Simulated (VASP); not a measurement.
# EuMg2Sb2 (P1) in VASP: single point with PBE

Aim: the single point of EuMg2Sb2 with PBE.

Everything below comes from runs of VASP 6.6.1. Logs are shortened: lines on timing, memory, paths and dates and some standing lists are left out, and cuts for length are marked.

### Step 1. The cell of the first run

The typed cell holds 5 atoms: a = 4.677 Å, b = 4.652 Å, c = 7.681 Å, α = 90.02°, β = 90.30°, γ = 119.92°.

### Step 2. Single point, PBE, collinear spin, ferromagnetic start

The input, INCAR:

```
SYSTEM = EuMg2Sb2
ALGO = Normal
EDIFF = 1E-6
ENCUT = 520
GGA = PE
ISIF = 2
ISMEAR = -1
ISPIN = 2
LASPH = .True.
LCHARG = .True.
LELF = .True.
LMAXMIX = 6
LORBIT = 11
LREAL = .False.
LVHAR = .True.
LWAVE = .False.
MAGMOM = 0 0 0 0 6.8
NBANDS = 28
NELM = 150
PREC = Accurate
SIGMA = 0.047
```

The input, KPOINTS:

```
Automatic mesh
0
Gamma
  5 5 3
  0.5 0.5 0
```

The input, POSCAR:

```
EuMg2Sb2
1.0
    4.6770790000      0.0105900000     -0.0120860000
   -2.3293680000      4.0268790000     -0.0009410000
   -0.0198830000     -0.0132680000      7.6806550000
Mg Sb Eu
2 2 1
Direct
    0.3165490000      0.6192300000      0.5854400000
    0.6483350000      0.3295560000      0.3702300000
    0.6950630000      0.3451070000      0.7563370000
    0.3168660000      0.6762480000      0.2663240000
    0.0192150000      0.9921250000      0.0053970000
```

Potentials or basis: VASP PAW PBE potentials, release 64 (Mg, Sb, Eu).

Launch:

```bash
> cat potpaw_PBE.64/Mg/POTCAR potpaw_PBE.64/Sb/POTCAR potpaw_PBE.64/Eu/POTCAR > POTCAR
> mpirun -np 1 vasp_std > vasp.out
```

OUTCAR:

```text
SYSTEM = EuMg2Sb2
   EDIFF = 1E-6
   ENCUT = 520
   GGA = PE
   ISIF = 2
   ISMEAR = -1
   ISPIN = 2
   LASPH = .True.
   LORBIT = 11
   LREAL = .False.
   NELM = 150
   PREC = Accurate

 ion  position               nearest neighbor table
   1  0.317  0.619  0.585-   4 2.47   3 2.85   3 2.95   2 3.01   2 3.17   3 3.20   2 3.31
   2  0.648  0.330  0.370-   4 2.75   4 2.83   4 2.85   3 2.97   1 3.01   1 3.17   1 3.31
   3  0.695  0.345  0.756-   1 2.85   1 2.95   2 2.97   1 3.20   5 3.23   5 3.33   5 3.35
   4  0.317  0.676  0.266-   1 2.47   2 2.75   2 2.83   2 2.85   5 3.18   5 3.41   5 3.50
   5  0.019  0.992  0.005-   4 3.18   3 3.23   3 3.33   3 3.35   4 3.41   4 3.50

  LATTYP: Found a triclinic cell.
 ALAT       =     4.6704467204
 B/A-ratio  =     0.9960642912
 C/A-ratio  =     1.6445305247
 COS(alpha) =     0.0004013677
 COS(beta)  =     0.0055838285
 COS(gamma) =     0.4965995275

  Lattice vectors:

 A1 = (  -2.3477110000,  -4.0374690000,   0.0130270000)
 A2 = (   2.3293680000,  -4.0268790000,   0.0009410000)
 A3 = (  -0.0198830000,  -0.0132680000,   7.6806550000)

Analysis of symmetry for initial positions (statically):
=====================================================================
 Subroutine PRICEL returns:
 Original cell was already a primitive cell.

 Routine SETGRP: Setting up the symmetry group for a
 triclinic supercell.

 Subroutine GETGRP returns: Found  1 space group operations
 (whereof  1 operations were pure point group operations)
 out of a pool of  2 trial point group operations.

The static configuration has the point symmetry C_1 .

Analysis of symmetry for dynamics (positions and initial velocities):
=====================================================================
 Subroutine PRICEL returns:
 Original cell was already a primitive cell.

 Routine SETGRP: Setting up the symmetry group for a
 triclinic supercell.

 Subroutine GETGRP returns: Found  1 space group operations
 (whereof  1 operations were pure point group operations)
 out of a pool of  2 trial point group operations.

The dynamic configuration has the point symmetry C_1 .

Analysis of structural, dynamic, and magnetic symmetry:
=====================================================================
 Subroutine PRICEL returns:
 Original cell was already a primitive cell.

 Routine SETGRP: Setting up the symmetry group for a
 triclinic supercell.

 Subroutine GETGRP returns: Found  1 space group operations
 (whereof  1 operations were pure point group operations)
 out of a pool of  2 trial point group operations.

The overall configuration has the point symmetry C_1 .

 Subroutine INISYM returns: Found  1 space group operations
 (whereof  1 operations are pure point group operations),
 and found     1 'primitive' translations

----------------------------------------------------------------------------------------

                                     Primitive cell

  volume of cell :     144.8458

  direct lattice vectors                    reciprocal lattice vectors
     4.677079000  0.010590000 -0.012086000     0.213530967  0.123518219  0.000766142
    -2.329368000  4.026879000 -0.000941000    -0.000560443  0.248007185  0.000426971
    -0.019883000 -0.013268000  7.680655000     0.000335936  0.000224749  0.130198487

  length of vectors
     4.677106605  4.652065202  7.680692196     0.246683626  0.248008186  0.130199115

  position of ions in fractional coordinates (direct lattice)
     0.316549000  0.619230000  0.585440000
     0.648335000  0.329556000  0.370230000
     0.695063000  0.345107000  0.756337000
     0.316866000  0.676248000  0.266324000
     0.019215000  0.992125000  0.005397000

  ion indices of the primitive-cell ions
   primitive index   ion index
                 1           1
                 2           2
                 3           3
                 4           4
                 5           5

----------------------------------------------------------------------------------------

 KPOINTS: Automatic mesh

Automatic generation of k-mesh.
 Grid dimensions read from file:
 generate k-points for:    5    5    3

 Generating k-lattice:

  Cartesian coordinates                     Fractional coordinates (reciprocal lattice)
     0.042706193  0.024703644  0.000153228     0.200000000 -0.000000000  0.000000000
    -0.000112089  0.049601437  0.000085394     0.000000000  0.200000000  0.000000000
     0.000111979  0.000074916  0.043399496    -0.000000000  0.000000000  0.333333333

  Length of vectors
     0.049336725  0.049601637  0.043399705

  Shift w.r.t. Gamma in fractional coordinates (k-lattice)
     0.500000000  0.500000000  0.000000000

 Subroutine IBZKPT returns following result:
 ===========================================

 Found     38 irreducible k-points:

 Following reciprocal coordinates:
            Coordinates               Weight
  0.100000  0.100000 -0.000000      2.000000
  0.300000  0.100000  0.000000      2.000000
  0.500000  0.100000  0.000000      2.000000
 -0.300000  0.100000  0.000000      2.000000
 -0.100000  0.100000  0.000000      2.000000
  0.100000  0.300000  0.000000      2.000000
[... 16 lines left out ...]
 -0.100000  0.300000  0.333333      2.000000
  0.100000  0.500000  0.333333      2.000000
 [... further k-points ...]
   k-points           NKPTS =     38   k-points in BZ     NKDIM =     38   number of bands    NBANDS=     28
   number of dos      NEDOS =    301   number of ions     NIONS =      5
   total plane-waves  NPLWV =  77760
   dimension x,y,z NGX =    36 NGY =   36 NGZ =   60
   dimension x,y,z NGXF=    72 NGYF=   72 NGZF=  120
   ions per type =               2   2   1
   NGX,Y,Z   is equivalent  to a cutoff of  12.80, 12.86, 12.99 a.u.
   NGXF,Y,Z  is equivalent  to a cutoff of  25.59, 25.73, 25.97 a.u.
 SYSTEM =  EuMg2Sb2
   PREC   = accura    normal or accurate (medium, high low for compatibility)
   ISTART =      0    job   : 0-new  1-cont  2-samecut
   ICHARG =      2    charge: 1-file 2-atom 10-const
   ISPIN  =      2    spin polarized calculation?
   LNONCOLLINEAR =      F non collinear calculations
   LSORBIT =      F    spin-orbit coupling
   LASPH  =      T    aspherical Exc in radial PAW
   ENCUT  =  520.0 eV  38.22 Ry    6.18 a.u.   8.70  8.65 14.28*2*pi/ulx,y,z
   NELM   =    150;   NELMIN=  2; NELMDL= -5     # of ELM steps
   EDIFF  = 0.1E-05   stopping-criterion for ELM
   LREAL  =      F    real-space projection
   EDIFFG = 0.1E-04   stopping-criterion for IOM
   NSW    =      0    number of steps for IOM
   IBRION =     -1    ionic relax: 0-MD 1-quasi-New 2-CG
   NFREE  =      0    steps in history (QN), initial steepest desc. (CG)
   ISIF   =      2    stress and relaxation
   ISYM   =      2    0-nonsym 1-usesym 2-fastsym
   POTIM  = 0.5000    time-step for ionic-motion
   TEBEG  =    0.0;   TEEND  =   0.0 temperature during run
   PSTRESS=    0.0 pullay stress
   NELECT =      31.0000    total number of electrons
   NUPDOWN=      -1.0000    fix difference up-down
   EMIN   =  10.00;   EMAX   =-10.00  energy-range for DOS
   EFERMI =   0.00;   METHOD = LEGACY
   ISMEAR =    -1;   SIGMA  =   0.05  broadening in eV -4-tet -1-fermi 0-gaus
   EFERMI_NEDOS =   21; number of points for ismear=-14 and -15
   IALGO  =     38    algorithm
   IMIX   =      4    mixing-type and parameters
     AMIX     =   0.40;   BMIX     =  1.00
     AMIX_MAG =   1.60;   BMIX_MAG =  1.00
  volume/ion in A,a.u.               =      28.97       195.49
  Fermi-wavevector in a.u.,A,eV,Ry     =   0.979250  1.850514 13.047035  0.958930
  Thomas-Fermi vector in A             =   2.110088
   LORBIT       =     11    0 simple, 1 ext, 2 COOP (PROOUT), +10 PAW based schemes
   GGA     = PE    functional components
   LHFCALC =     F    Hartree Fock is set to
   AEXX    =    0.0000 exact exchange contribution
   IVDW    =     0    specifies the selected vdW correction
   LEPSILON=     F    determine dielectric tensor
   LRPA    =     F    only Hartree local field effects (RPA)
 spin polarized calculation
  energy-cutoff  :      520.00
  volume of cell :      144.85
 maximum number of plane-waves:      3912
 NGX is ok and might be reduce to    36
   NGX = 17   NGY = 17   NGZ = 29

 number of electron      30.9999998 magnetization       6.9930113

 Free energy of the ion-electron system (eV)
  ---------------------------------------------------
  ext. energy  EPLUGINS =         0.00000000
  ---------------------------------------------------
  free energy    TOTEN  =       -25.73610659 eV

  energy without entropy =      -25.72750396  energy(sigma->0) =      -25.73180527

 E-fermi :   4.6277     XC(G=0):  -8.9349

 val. band max:        4.5666880317   @ k =  -0.1000   0.1000   0.0000
 cond. band min:       4.6413977764   @ k =   0.5000   0.5000   0.3333
 fundamental gap:      0.0747097447
 Fermi energy:         4.6276857907

 spin component 1

 k-point     1 :       0.1000    0.1000   -0.0000
  band No.  band energies     occupation
      1     -36.9869      1.00000
      2     -15.8373      1.00000
      3     -15.7959      1.00000
      4     -15.7889      1.00000
      5      -5.8632      1.00000
      6      -4.5506      1.00000
[... 19 lines left out ...]
     26       7.7087      0.00000
     27       7.9863      0.00000

 k-point     2 :       0.3000    0.1000    0.0000
  band No.  band energies     occupation
      1     -36.9859      1.00000
      2     -15.8384      1.00000
      3     -15.8247      1.00000
      4     -15.7963      1.00000
      5      -5.4384      1.00000
      6      -4.4016      1.00000
[... 652 lines left out ...]
 k-point    24 :       0.1000    0.5000    0.3333
  band No.  band energies     occupation
      1     -36.9855      1.00000
      2     -15.8550      1.00000
      3     -15.8185      1.00000
      4     -15.8006      1.00000
      5      -5.2681      1.00000
      6      -4.3565      1.00000
[... 19 lines left out ...]
     26       7.8129      0.00000
     27       8.9871      0.00000

 [... further k-points ...]

 spin component 2

 k-point     1 :       0.1000    0.1000   -0.0000
  band No.  band energies     occupation
      1     -33.8793      1.00000
      2     -13.6082      1.00000
      3     -13.5484      1.00000
      4     -13.5360      1.00000
      5      -5.8460      1.00000
      6      -4.5377      1.00000
[... 19 lines left out ...]
     26       9.2037      0.00000
     27       9.2561      0.00000

 k-point     2 :       0.3000    0.1000    0.0000
  band No.  band energies     occupation
      1     -33.8778      1.00000
      2     -13.6115      1.00000
      3     -13.5858      1.00000
      4     -13.5481      1.00000
      5      -5.4263      1.00000
      6      -4.3999      1.00000
[... 652 lines left out ...]
 k-point    24 :       0.1000    0.5000    0.3333
  band No.  band energies     occupation
      1     -33.8772      1.00000
      2     -13.6366      1.00000
      3     -13.5791      1.00000
      4     -13.5505      1.00000
      5      -5.2649      1.00000
      6      -4.3531      1.00000
[... 19 lines left out ...]
     26       9.1962      0.00000
     27       9.7309      0.00000

 [... further k-points ...]

 [bands above 27 left out]

------------------------ aborting loop because EDIFF is reached ----------------------------------------

  FORCE on cell =-STRESS in cart. coord.  units (eV):
  Direction    XX          YY          ZZ          XY          YZ          ZX
  --------------------------------------------------------------------------------------
  -------------------------------------------------------------------------------------
  Total        1.1607114      1.4218637      5.2780746     -0.0690227     -0.2743410      0.2950207
  in kB       12.8389359     15.7276105     58.3821801     -0.7634787     -3.0345585      3.2633020
  external PRESSURE =      28.9829088 kB  Pullay stress =       0.0000000 kB

 VOLUME and BASIS-vectors are now :
 -----------------------------------------------------------------------------
  energy-cutoff  :      520.00
  volume of cell :      144.85
      direct lattice vectors                 reciprocal lattice vectors
     4.677079000  0.010590000 -0.012086000     0.213530967  0.123518219  0.000766142
    -2.329368000  4.026879000 -0.000941000    -0.000560443  0.248007185  0.000426971
    -0.019883000 -0.013268000  7.680655000     0.000335936  0.000224749  0.130198487

 POSITION                                       TOTAL-FORCE (eV/Angst)
 -----------------------------------------------------------------------------------
      0.02647      2.48915      4.49215         0.135105      0.271252      3.189697
      2.25730      1.32904      2.83546         0.151188      0.140554      0.210760
      2.43195      1.38703      5.80044        -0.265847     -0.444684     -0.341129
     -0.09852      2.72299      2.04108         0.254006     -0.199523     -2.600025
     -2.22126      3.99530      0.04029        -0.274452      0.232402     -0.459302
 -----------------------------------------------------------------------------------
    total drift:                               -0.000260      0.000064      0.000156

  FREE ENERGIE OF THE ION-ELECTRON SYSTEM (eV)
  ---------------------------------------------------
  free  energy   TOTEN  =       -25.7361065923 eV

  energy  without entropy=      -25.7275039553  energy(sigma->0) =      -25.73180527

 total charge

# of ion       s       p       d       f       tot
--------------------------------------------------
    1        0.194   0.152   0.027   0.000   0.373
    2        0.184   0.142   0.024   0.000   0.350
    3        1.114   1.401   0.009   0.000   2.524
    4        1.112   1.502   0.016   0.000   2.629
    5        2.032   5.748   0.284   6.696  14.761
--------------------------------------------------
tot          4.636   8.946   0.360   6.696  20.638

 magnetization (x)

# of ion       s       p       d       f       tot
--------------------------------------------------
    1       -0.001  -0.002  -0.000   0.000  -0.003
    2        0.001   0.000   0.000   0.000   0.001
    3       -0.004  -0.025   0.002   0.000  -0.028
    4       -0.003  -0.022   0.004   0.000  -0.022
    5       -0.012  -0.114   0.071   6.676   6.621
--------------------------------------------------
tot         -0.020  -0.163   0.077   6.676   6.571
```

Run time: 10 min. Hardware: 1 thread of AMD EPYC 7R13 (Zen 3), shared host; peak memory 0.47 GiB.

What came out:

```
Free energy                                           : -25.7361 eV
Pressure                                              : 2.9 GPa
Largest force                                         : 3.204 eV/Å
Band gap on the k mesh                                : zero (filled and empty bands overlap)
Net moment                                            : 6.99 μB per cell
Site moments                                          : Mg -0.00, +0.00; Sb -0.03, -0.02; Eu +6.62 μB
Valence electrons inside the program's atomic spheres : Mg 0.37, 0.35; Sb 2.52, 2.63; Eu 14.76
```

Forces on the atoms (eV/Å):
```
Mg   0.135  0.271  3.190
Mg   0.151  0.141  0.211
Sb  -0.266 -0.445 -0.341
Sb   0.254 -0.200 -2.600
Eu  -0.274  0.232 -0.459
```

Stress tensor (GPa, compression positive):
```
 1.28 -0.08  0.33
-0.08  1.57 -0.30
 0.33 -0.30  5.84
```

Levels at points of the mesh, in eV from the Fermi level:
Spin up:
```tsv
k point	band 17	band 18	band 19	band 20	band 21	band 22
(0.50, 0.50, 0.00)	-0.31	-0.27	-0.23	-0.17	1.29	2.19
```
Spin down:
| k point | band 9 | band 10 | band 11 | band 12 | band 13 | band 14 | band 15 | band 16 |
| --- | --- | --- | --- | --- | --- | --- | --- | --- |
| (0.50, 0.50, 0.00) | -2.97 | -2.64 | -2.51 | -1.56 | 0.05 | 1.58 | 2.25 | 3.19 |

Caveat: spin-orbit coupling is left out, which moves the levels of the heavy elements; a cell with one magnetic atom can't hold antiferromagnetic order, which such compounds often take; semilocal functionals describe open f shells poorly, which spoils levels, moments and volumes; forces of over 1 eV/Å act on the atoms, so gaps and moduli don't describe the material at rest. The state reached can hang on the start; a lower one may exist.
